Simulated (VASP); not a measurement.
VASP runs on MnAs (NiAs type) share one base input (PBE GGA, plane waves, VASP's PBE PAW potentials (set 64)) and change the settings named in each case.

POSCAR:
```
MnAs
1
    1.8972000000    -3.2860460000     0.0000000000
    1.8972000000     3.2860460000     0.0000000000
    0.0000000000     0.0000000000     5.8140000000
Mn As
2 2
Direct
  0.0000000000   0.0000000000   0.5000000000
  0.0000000000   0.0000000000   0.0000000000
  0.3333330000   0.6666670000   0.2500000000
  0.6666670000   0.3333330000   0.7500000000
```

### INCAR
```
# general
SYSTEM   =  MnAs
PREC     =  Accurate
ENCUT    =  400   # plane-wave cut-off (eV)
LREAL    =  .FALSE.
LASPH    =  .TRUE.   # aspherical one-centre terms

# electronic loop
EDIFF    =  1E-6   # SCF stop (eV)
NELM     =  100
ALGO     =  Normal   # blocked Davidson
LMAXMIX  =  4   # l cut-off of mixed one-centre charges

# smearing
ISMEAR   =  1   # Methfessel-Paxton
SIGMA    =  0.1   # width (eV)

# functional
GGA      =  PE   # PBE

# spin
ISPIN    =  2
MAGMOM   =  3.6 3.6 0.0 0.0

# ions
ISIF     =  2   # forces and stress, cell fixed

# output
LWAVE    =  .FALSE.
LCHARG   =  .FALSE.
LORBIT   =  10
```

### KPOINTS
```
kpoints
0
G
8 8 5
0 0 0
```

POTCAR, in this order: Mn_pv As (PBE.64 set). Program: vasp_std.

```tsv
change	E(σ→0) (eV/atom)	plane waves
base run	-7.0175	1339
PREC = Low	-7.0177	1339
PREC = Normal	-7.0176	1339
PREC = Single	-7.0184	1339
ADDGRID = .TRUE.	-7.0175	1339
LASPH = .FALSE.	(withheld)	1339
LREAL = Auto	-7.0179	1339
```

### Question
Complete the blanks.

### Answer

- LASPH = .FALSE., E(σ→0) (eV/atom): -7.0151

The moments were started parallel, and other spin orders were not tried in this run.

Left out are runs that ran out of time, are held back, or changed the cell or the kind of run, fixed moments of cells without a moment, rows past the twelfth, gaps on odd meshes, pressures of charged cells and columns that move by less than the noise.

The compound is MnAs in the NiAs type structure. The cell was not relaxed at this level.
